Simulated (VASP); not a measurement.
**WS2 (Tungstenite): the relaxed cell at several levels of theory**

Aim: relax WS2 (Tungstenite) at several levels of theory and compare the cells. The starting structure is a measured crystal structure from the Crystallography Open Database. The first relaxation on each setting starts from this cell expanded by 3 % in volume.

Program: VASP 6.6.1. Level of theory: Kohn-Sham DFT with plane waves and PAW; PBEsol, LDA, PBE, PBEsol + D3(BJ), r2SCAN, PBEsol+U (W d 6.2 eV), LDA+U (W d 6.2 eV) and r2SCAN + rVV10. Results are calculated unless marked as measured.

## 1. The structure

Symmetry: P6_3/mmc, No. 194, hexagonal system. Conventional cell: a = 3.153 Å, b = 3.153 Å, c = 12.323 Å, α = 90.00°, β = 90.00°, γ = 120.00°. Nearest to W lie 6 S at 2.40 Å. S has 3 W at 2.40 Å nearest. Farther neighbours and most contacts between anions are not listed.

Coordinates:

```cif
data_structure
_symmetry_space_group_name_H-M 'P6_3/mmc'
_symmetry_Int_Tables_number 194
_cell_length_a 3.1532
_cell_length_b 3.1532
_cell_length_c 12.3230
_cell_angle_alpha 90.000
_cell_angle_beta 90.000
_cell_angle_gamma 120.000
_cell_volume 106.11
loop_
_atom_site_label
_atom_site_type_symbol
_atom_site_symmetry_multiplicity
_atom_site_Wyckoff_symbol
_atom_site_fract_x
_atom_site_fract_y
_atom_site_fract_z
_atom_site_occupancy
W1 W 2 c 0.66667 0.33333 0.75000 1
S1 S 4 f 0.66667 0.33333 0.37750 1
```

## 2. Relaxation with PBEsol

PBEsol restores the gradient expansion of exchange and is tuned for the cells of solids.

INCAR

```
SYSTEM = WS2
PREC = Accurate
ENCUT = 450
EDIFF = 1E-06
NELM = 100
ISMEAR = 0
SIGMA = 0.03
LREAL = .FALSE.
ALGO = Normal
GGA = PS
NBANDS = 24
LASPH = .TRUE.
LORBIT = 11
LWAVE = .FALSE.
LCHARG = .FALSE.
KPAR = 8
IBRION = 2
NSW = 50
ISIF = 3
EDIFFG = -0.006
```

POSCAR

```
WS2
1.0
    3.1844218325      0.0000000000      0.0000000000
   -1.5922109162      2.7577902033      0.0000000000
    0.0000000000      0.0000000000     12.4450178364
W S
2 4
Direct
    0.6666666667      0.3333333333      0.7500000000
    0.3333333333      0.6666666667      0.2500000000
    0.6666666667      0.3333333333      0.3775000000
    0.3333333333      0.6666666667      0.8775000000
    0.6666666667      0.3333333333      0.1225000000
    0.3333333333      0.6666666667      0.6225000000
```

KPOINTS

```
Automatic mesh
0
Gamma
9 9 2
0 0 0
```

The projector-augmented-wave data sets are W and S (PBE family, release 64).

Run with:

```bash
$ mpirun -np 8 vasp_std
```

Output:

```text
[banner, memory and clock lines left out]
running    8 mpi-ranks, on    1 nodes
 distrk:  each k-point on    1 cores,    8 groups
 distr:  one band on    1 cores,    1 groups

 POSCAR found type information on POSCAR W S
 POSCAR found :  2 types and       6 ions
|                                                                             |
|           W    W    AA    RRRRR   N    N  II  N    N   GGGG   !!!           |
|           W    W   A  A   R    R  NN   N  II  NN   N  G    G  !!!           |
|           W    W  A    A  R    R  N N  N  II  N N  N  G       !!!           |
|           W WW W  AAAAAA  RRRRR   N  N N  II  N  N N  G  GGG   !            |
|           WW  WW  A    A  R   R   N   NN  II  N   NN  G    G                |
|           W    W  A    A  R    R  N    N  II  N    N   GGGG   !!!           |
|                                                                             |
|     For optimal performance we recommend to set                             |
|       NCORE = 2 up to number-of-cores-per-socket                            |
|     NCORE specifies how many cores store one orbital (NPAR=cpu/NCORE).      |
|     This setting can greatly improve the performance of VASP for DFT.       |
|     The default, NCORE=1 might be grossly inefficient on modern             |
|     multi-core architectures or massively parallel machines. Do your        |
|     Unfortunately you need to use the default for GW and RPA                |
|     calculations (for HF NCORE is supported but not extensively tested      |
|     yet).                                                                   |
|                                                                             |

|                                                                             |
|               ----> ADVICE to this user running VASP <----                  |
|                                                                             |
|     You enforced a specific xc type in the INCAR file but a different       |
|     [... a line on the potential file left out ...]
|     I HOPE YOU KNOW WHAT YOU ARE DOING!                                     |
|                                                                             |

 LDA part: xc-table for (Slater+PW92), standard interpolation
 POSCAR, INCAR and KPOINTS ok, starting setup
 FFT: planning ... GRIDC
 FFT: planning ... GRID_SOFT
 FFT: planning ... GRID
 WAVECAR not read
 entering main loop
       N       E                     dE             d eps       ncg     rms          rms(c)
DAV:   1     0.167344918207E+03    0.16734E+03   -0.14843E+04  1152   0.118E+03
DAV:   2    -0.397486072413E+02   -0.20709E+03   -0.20019E+03  1584   0.262E+02
DAV:   3    -0.531067963924E+02   -0.13358E+02   -0.13272E+02  1536   0.667E+01
DAV:   4    -0.533909779584E+02   -0.28418E+00   -0.28350E+00  1592   0.105E+01
DAV:   5    -0.533973756675E+02   -0.63977E-02   -0.63953E-02  1536   0.144E+00    0.387E+01
DAV:   6    -0.510444103344E+02    0.23530E+01   -0.11141E+01  1704   0.162E+01    0.173E+01
DAV:   7    -0.507495393532E+02    0.29487E+00   -0.38444E+00  1552   0.110E+01    0.900E+00
DAV:   8    -0.505893956247E+02    0.16014E+00   -0.53185E-01  1624   0.457E+00    0.131E+00
DAV:   9    -0.505844565238E+02    0.49391E-02   -0.74004E-02  1568   0.147E+00    0.553E-01
DAV:  10    -0.505829238721E+02    0.15327E-02   -0.12971E-02  1608   0.654E-01    0.376E-01
DAV:  11    -0.505828684938E+02    0.55378E-04   -0.18923E-03  1608   0.247E-01    0.140E-01
DAV:  12    -0.505828320012E+02    0.36493E-04   -0.45983E-04  1616   0.137E-01    0.561E-02
DAV:  13    -0.505828352564E+02   -0.32552E-05   -0.30149E-05  1576   0.318E-02    0.743E-03
DAV:  14    -0.505828350522E+02    0.20423E-06   -0.55296E-06  1576   0.120E-02
   1 F= -.50582835E+02 E0= -.50582835E+02  d E =-.505828E+02
[... from here on, the cycles between the ionic steps are left out ...]
   2 F= -.50201886E+02 E0= -.50201886E+02  d E =0.380949E+00
   3 F= -.50660080E+02 E0= -.50660080E+02  d E =-.772446E-01
   4 F= -.50660147E+02 E0= -.50660147E+02  d E =-.773124E-01
   5 F= -.50663444E+02 E0= -.50663444E+02  d E =-.329670E-02
   6 F= -.50663447E+02 E0= -.50663447E+02  d E =-.329981E-02
   7 F= -.50664044E+02 E0= -.50664044E+02  d E =-.596854E-03
   8 F= -.50665567E+02 E0= -.50665567E+02  d E =-.212023E-02
   9 F= -.50667543E+02 E0= -.50667543E+02  d E =-.409552E-02
  10 F= -.50668000E+02 E0= -.50668000E+02  d E =-.455262E-02
  11 F= -.50668284E+02 E0= -.50668284E+02  d E =-.483633E-02
  12 F= -.50668155E+02 E0= -.50668155E+02  d E =-.470783E-02
  13 F= -.50665673E+02 E0= -.50665673E+02  d E =0.248215E-02
  14 F= -.50668212E+02 E0= -.50668212E+02  d E =-.564464E-04
  15 F= -.50668213E+02 E0= -.50668213E+02  d E =-.579787E-04
  16 F= -.50668243E+02 E0= -.50668243E+02  d E =-.295325E-04
  17 F= -.50668242E+02 E0= -.50668242E+02  d E =-.293942E-04
  18 F= -.50668246E+02 E0= -.50668246E+02  d E =-.315140E-05
  19 F= -.50668255E+02 E0= -.50668255E+02  d E =-.127111E-04
  20 F= -.50668271E+02 E0= -.50668271E+02  d E =-.287349E-04
  21 F= -.50668300E+02 E0= -.50668300E+02  d E =-.576073E-04
  22 F= -.50668337E+02 E0= -.50668337E+02  d E =-.946351E-04
  23 F= -.50668329E+02 E0= -.50668329E+02  d E =-.864474E-04
  24 F= -.50668334E+02 E0= -.50668334E+02  d E =-.913007E-04
  25 F= -.50668345E+02 E0= -.50668345E+02  d E =-.102566E-03
  26 F= -.50668343E+02 E0= -.50668343E+02  d E =-.100485E-03
  27 F= -.50668362E+02 E0= -.50668362E+02  d E =-.188437E-04
 trial-energy change:   -0.000019  1 .order   -0.000019   -0.000025   -0.000013
 step:   0.2976(harm=  0.2976)  dis= 0.00021  next Energy=   -50.668369 (dE=-0.257E-04)
 bond charge predicted
       N       E                     dE             d eps       ncg     rms          rms(c)
DAV:   1    -0.506683847458E+02   -0.22971E-04   -0.65486E-04  1184   0.130E-01    0.408E-02
DAV:   2    -0.506683717946E+02    0.12951E-04   -0.28491E-05  1176   0.323E-02    0.216E-02
DAV:   3    -0.506683683283E+02    0.34663E-05   -0.89981E-06  1320   0.133E-02    0.839E-03
DAV:   4    -0.506683684866E+02   -0.15829E-06   -0.12218E-06   632   0.553E-03
  28 F= -.50668368E+02 E0= -.50668368E+02  d E =-.255268E-04
 curvature:  -0.36 expect dE=-0.350E-07 dE for cont linesearch -0.112E-07
 trial: gam= 0.00000 g(F)=  0.280E-07 g(S)=  0.702E-07 ort =-0.360E-05 (trialstep = 0.175E+00)
 search vector abs. value=  0.983E-07
 reached required accuracy - stopping structural energy minimisation
```

Wall time 4.3 min (8 MPI ranks of AMD EPYC 7R43, shared host); peak memory 2 GiB; 32 min of CPU time.

The logs omit lines about the potential files and the build; timing stands in the text.

From OUTCAR (step 2):

```text
ion  position               nearest neighbor table
   1  0.667  0.333  0.750-   4 2.43   6 2.43   4 2.43   6 2.43   4 2.43   6 2.43
   2  0.333  0.667  0.250-   3 2.43   5 2.43   3 2.43   5 2.43   3 2.43   5 2.43
   3  0.667  0.333  0.377-   2 2.43   2 2.43   2 2.43
   4  0.333  0.667  0.877-   1 2.43   1 2.43   1 2.43
   5  0.667  0.333  0.123-   2 2.43   2 2.43   2 2.43
   6  0.333  0.667  0.623-   1 2.43   1 2.43   1 2.43

  LATTYP: Found a hexagonal cell.
 ALAT       =     3.1844218325
 C/A-ratio  =     3.9080933655

 Subroutine GETGRP returns: Found 24 space group operations
 (whereof 12 operations were pure point group operations)

The static configuration has the point symmetry D_3d.
 The point group associated with its full space group is D_6h.

 Found     24 irreducible k-points:

   k-points           NKPTS =     24   k-points in BZ     NKDIM =     24   number of bands    NBANDS=     24

   dimension x,y,z NGX =    24 NGY =   24 NGZ =   90
   dimension x,y,z NGXF=    48 NGYF=   48 NGZF=  180

   ENCUT  =  450.0 eV  33.07 Ry    5.75 a.u.   5.51  5.51 21.53*2*pi/ulx,y,z

   NELECT =      36.0000    total number of electrons

 k-points in reciprocal lattice and weights: Automatic mesh
   0.00000000  0.00000000  0.00000000       0.006
   0.11111111 -0.00000000  0.00000000       0.037
   0.22222222  0.00000000  0.00000000       0.037
   0.33333333  0.00000000  0.00000000       0.037
   0.44444444  0.00000000  0.00000000       0.037
   0.11111111  0.11111111  0.00000000       0.037
   0.22222222  0.11111111  0.00000000       0.074
   0.33333333  0.11111111  0.00000000       0.074
   0.44444444  0.11111111  0.00000000       0.037
[...]
0.33333333  0.22222222  0.50000000       0.074
   0.33333333  0.33333333  0.50000000       0.012

 average (electrostatic) potential at core
       1 -39.8274       2 -39.8274       3 -85.9950       4 -85.9950       5 -85.9950
       6 -85.9950

 E-fermi :   6.0868

 k-point     1 :       0.0000    0.0000    0.0000
  band No.  band energies     occupation
    ...
     14       3.9013      2.00000
     15       3.9013      2.00000
     16       4.3413      2.00000
     17       4.8114      2.00000
     18       5.9479      2.00000
     19       8.4373      0.00000
     20       8.4373      0.00000
     21       8.4460      0.00000
     22       8.4460      0.00000
     23       8.5416      0.00000
    ...

 k-point     2 :       0.1111   -0.0000    0.0000
  band No.  band energies     occupation
    ...
     14       3.5829      2.00000
     15       3.8867      2.00000
     16       4.6368      2.00000
     17       4.8262      2.00000
     18       5.6132      2.00000
     19       8.0557      0.00000
     20       8.2681      0.00000
     21       8.3422      0.00000
     22       8.3673      0.00000
     23       8.3808      0.00000
    ...

 k-point     3 :       0.2222    0.0000    0.0000
  band No.  band energies     occupation
    ...
     14       3.3571      2.00000
     15       3.5753      2.00000
     16       4.2895      2.00000
     17       4.5851      2.00000
     18       4.7429      2.00000
     19       7.4115      0.00000
     20       8.0332      0.00000
     21       8.2018      0.00000
     22       8.2782      0.00000
     23       8.3931      0.00000
    ...

  Total       -0.0000526     -0.0000526      0.0029534     -0.0000000     -0.0000000     -0.0000000
  in kB       -0.0007779     -0.0007779      0.0436986     -0.0000000     -0.0000000     -0.0000000
  external PRESSURE =       0.0140476 kB  Pullay stress =       0.0000000 kB

  energy-cutoff  :      450.00
  volume of cell :      108.28
      direct lattice vectors                 reciprocal lattice vectors
     3.142231197 -0.000000000 -0.000000000     0.318245201  0.183738953 -0.000000000
    -1.571115599  2.721252041  0.000000000     0.000000000  0.367477905  0.000000000
     0.000000000 -0.000000000 12.663539788     0.000000000 -0.000000000  0.078966862

 POSITION                                       TOTAL-FORCE (eV/Angst)
 -----------------------------------------------------------------------------------
      1.57112      0.90708      9.49765        -0.000000      0.000000      0.000000
     -0.00000      1.81417      3.16588         0.000000     -0.000000      0.000000
      1.57112      0.90708      4.73388        -0.000000      0.000000      0.000381
     -0.00000      1.81417     11.06565         0.000000      0.000000      0.000381
      1.57112      0.90708      1.59789        -0.000000     -0.000000     -0.000381
     -0.00000      1.81417      7.92966         0.000000     -0.000000     -0.000381
 -----------------------------------------------------------------------------------
    total drift:                               -0.000000      0.000000     -0.000000

  FREE ENERGIE OF THE ION-ELECTRON SYSTEM (eV)
  ---------------------------------------------------
  free  energy   TOTEN  =       -50.6683684866 eV

  energy  without entropy=      -50.6683684866  energy(sigma->0) =      -50.66836849

 reached required accuracy - stopping structural energy minimisation

 total charge
# of ion       s       p       d       tot
------------------------------------------
    1        0.570   0.731   4.325   5.626
    2        0.570   0.731   4.325   5.626
    3        1.354   2.346   0.000   3.700
    4        1.354   2.346   0.000   3.700
    5        1.354   2.346   0.000   3.700
    6        1.354   2.346   0.000   3.700
--------------------------------------------------
tot          6.555  10.846   8.649  26.051

[... 3 further parts left out ...]
```

CONTCAR:

```
WS2
   1.00000000000000
     3.1422311973466477   -0.0000000000007634   -0.0000000000000000
    -1.5711155986246474    2.7212520414562062    0.0000000000000000
     0.0000000000000000   -0.0000000000000000   12.6635397880630372
  W               S
     2     4
Direct
     0.6666666667000030    0.3333333332999970    0.7500000000000000
     0.3333333332999970    0.6666666667000030    0.2500000000000000
     0.6666666667000030    0.3333333332999970    0.3738194542202726
     0.3333333332999970    0.6666666667000030    0.8738194542202726
     0.6666666667000030    0.3333333332999970    0.1261805457797275
     0.3333333332999970    0.6666666667000030    0.6261805457797274
```

Logs of long relaxations may skip ionic steps without a mark.

The PAW data sets were made with PBE, which is usual practice but a small mismatch for other functionals. The data set W keeps the semicore shell frozen, which is cheaper and a little less accurate. The run keeps the 24 symmetry operations of its start, so it cannot find a distortion of lower symmetry.

With PBEsol the relaxed cell holds 18.047 Å³ an atom, +2.05 % against the measured cell, with a = 3.142 Å and c = 12.664 Å.

## 3. Relaxation with LDA

LDA, the lowest rung, knows the local density alone. This run starts from the cell of an earlier relaxation, which isn't shown; the restart sets up the plane waves anew.

INCAR: that of step 2 with these lines changed.

```diff
@@ -9,3 +9,3 @@
 ALGO = Normal
-GGA = PS
+GGA = CA
 NBANDS = 24
```

POSCAR

```
WS2
1.0
    3.1241526202      0.0000000000      0.0000000000
   -1.5620763101      2.7055955344      0.0000000000
    0.0000000000      0.0000000000     12.1497873625
W S
2 4
Direct
    0.6666666667      0.3333333333      0.7500000000
    0.3333333333      0.6666666667      0.2500000000
    0.6666666667      0.3333333333      0.3786502238
    0.3333333333      0.6666666667      0.8786502238
    0.6666666667      0.3333333333      0.1213497762
    0.3333333333      0.6666666667      0.6213497762
```

KPOINTS is that of step 2.

Potentials, in the order of the species: W and S (LDA family, release 64).

Run with:

```bash
$ mpirun -np 8 vasp_std
```

Output:

```text
[banner, memory and clock lines left out]
running    8 mpi-ranks, on    1 nodes
[...]
[... a notice as in an earlier step ...]

 LDA part: xc-table for (Slater(with rela. corr.)+CA(PZ))
 , standard interpolation
 POSCAR, INCAR and KPOINTS ok, starting setup
[...]
entering main loop
       N       E                     dE             d eps       ncg     rms          rms(c)
DAV:   1     0.163123804451E+03    0.16312E+03   -0.15253E+04  1152   0.119E+03
DAV:   2    -0.430747749423E+02   -0.20620E+03   -0.19933E+03  1600   0.252E+02
DAV:   3    -0.551594643673E+02   -0.12085E+02   -0.12006E+02  1568   0.606E+01
DAV:   4    -0.553804016635E+02   -0.22094E+00   -0.22052E+00  1496   0.917E+00
[...]
DAV:  12    -0.526855827552E+02    0.49322E-04   -0.27629E-04  1560   0.104E-01    0.434E-02
DAV:  13    -0.526855829727E+02   -0.21756E-06   -0.25045E-05  1592   0.271E-02    0.638E-03
DAV:  14    -0.526855825633E+02    0.40939E-06   -0.19043E-06  1192   0.743E-03
   1 F= -.52685583E+02 E0= -.52685583E+02  d E =-.526856E+02
[...]
DAV:   1    -0.526856309552E+02   -0.47983E-04   -0.17325E-03  1256   0.229E-01    0.775E-02
DAV:   2    -0.526855921886E+02    0.38767E-04   -0.10027E-04  1488   0.595E-02    0.508E-02
DAV:   3    -0.526855817999E+02    0.10389E-04   -0.28502E-05  1416   0.287E-02    0.143E-02
DAV:   4    -0.526855803610E+02    0.14389E-05   -0.53524E-06  1376   0.112E-02    0.735E-03
DAV:   5    -0.526855803976E+02   -0.36544E-07   -0.32540E-07   824   0.332E-03
   2 F= -.52685580E+02 E0= -.52685580E+02  d E =0.216576E-05
 trial-energy change:    0.000002  1 .order    0.000001   -0.000029    0.000031
 step:   0.4842(harm=  0.4842)  dis= 0.00001  next Energy=   -52.685590 (dE=-0.704E-05)
[...]
N       E                     dE             d eps       ncg     rms          rms(c)
DAV:   1    -0.526856019211E+02   -0.21560E-04   -0.46719E-04  1240   0.119E-01    0.402E-02
DAV:   2    -0.526855922397E+02    0.96815E-05   -0.25803E-05  1464   0.300E-02    0.255E-02
DAV:   3    -0.526855895550E+02    0.26846E-05   -0.73759E-06  1392   0.147E-02    0.695E-03
DAV:   4    -0.526855891887E+02    0.36634E-06   -0.12078E-06   736   0.560E-03
   3 F= -.52685589E+02 E0= -.52685589E+02  d E =-.662536E-05
[...]
reached required accuracy - stopping structural energy minimisation
```

The job ended after 29 s (8 MPI ranks; peak memory 1.5 GiB).

Parts of OUTCAR (step 3):

```text
  Total       -0.0038241     -0.0038241     -0.0276825     -0.0000000      0.0000000     -0.0000000
  in kB       -0.0596389     -0.0596389     -0.4317219     -0.0000000      0.0000000     -0.0000000
  external PRESSURE =      -0.1836665 kB  Pullay stress =       0.0000000 kB

 POSITION                                       TOTAL-FORCE (eV/Angst)
 -----------------------------------------------------------------------------------
      1.56233      0.90201      9.11242         0.000000      0.000000     -0.000000
     -0.00000      1.80403      3.03747         0.000000     -0.000000     -0.000000
      1.56233      0.90201      4.60055         0.000000     -0.000000     -0.004858
     -0.00000      1.80403     10.67549        -0.000000      0.000000     -0.004858
      1.56233      0.90201      1.47440         0.000000     -0.000000      0.004858
     -0.00000      1.80403      7.54935        -0.000000      0.000000      0.004858
 -----------------------------------------------------------------------------------
    total drift:                               -0.000000      0.000000     -0.000000

  FREE ENERGIE OF THE ION-ELECTRON SYSTEM (eV)
  ---------------------------------------------------
  free  energy   TOTEN  =       -52.6855891887 eV

  energy  without entropy=      -52.6855891887  energy(sigma->0) =      -52.68558919

[... 2 parts as in an earlier step ...]

[... 2 further parts left out ...]
[key lines of the parts left out:]
E-fermi :   6.8226
```

With LDA the relaxed cell holds 17.122 Å³ an atom, -3.18 % against the measured cell, with a = 3.125 Å and c = 12.150 Å. That is -5.13 % from PBEsol.

(Part 1 of 3 ends here.)

[Lines on the potential files, build, host, timing and source positions are cut from VASP's logs without a mark.]

[Logs are printed without paths, hosts, clocks, repeated set-up lines and the standing remarks that a program may print on its own settings, such as how far it seeks lower states.]

[Hosts, paths, dates, database ids (printed as entryN), source tags and the programs' standing remarks are cut or masked in the printed files.]
